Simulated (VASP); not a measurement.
A run of VASP 6.6.1:

Contents of INCAR:

```
SYSTEM = Ta2NF2
PREC = Accurate ; ENCUT = 520
EDIFF = 1E-6 ; ISMEAR = 0
SIGMA = 0.1 ; LREAL = .FALSE.
LASPH = .TRUE. ; NELM = 100
ALGO = Fast ; ISIF = 2
LWAVE = .FALSE. ; LCHARG = .FALSE.
LDIPOL = .TRUE. ; IDIPOL = 3
DIPOL = 0.5 0.5 0.482 ; GGA = PE
IVDW = 12 ; NBANDS = 28
```

The input KPOINTS:

```
regular mesh
0
G
  15 15 1
  0 0 0
```

POSCAR

```
Ta2NF2
1.0
    3.0550271247      0.0000000000      0.0000000000
   -1.5275135623      2.6457310992      0.0000000000
    0.0000000000      0.0000000000     35.2663223568
Ta N F
2 1 2
Direct
    0.3333333333      0.6666666667      0.5190370005
    0.6666666667      0.3333333333      0.4450555878
    0.0000000000      0.0000000000      0.4820462941
    0.0000000000      0.0000000000      0.5604117697
    0.0000000000      0.0000000000      0.4036808186
```

Potentials or basis: VASP PAW PBE potentials, release 64 (Ta_pv, N, F).

Command:

```sh
$ cat potpaw_PBE.64/Ta_pv/POTCAR potpaw_PBE.64/N/POTCAR potpaw_PBE.64/F/POTCAR > POTCAR
$ mpirun -np 1 vasp_std > vasp.out
```

Hardware: 1 thread of Intel(R) Xeon(R) 6975P-C (Granite Rapids), on a shared host.

Question: Estimate the wall time of this run.

Answer: It took 3 min on 1 thread of Intel(R) Xeon(R) 6975P-C (Granite Rapids), on a shared host, peak memory 0.51 GiB. Counts: scf iterations 23, k points 27.
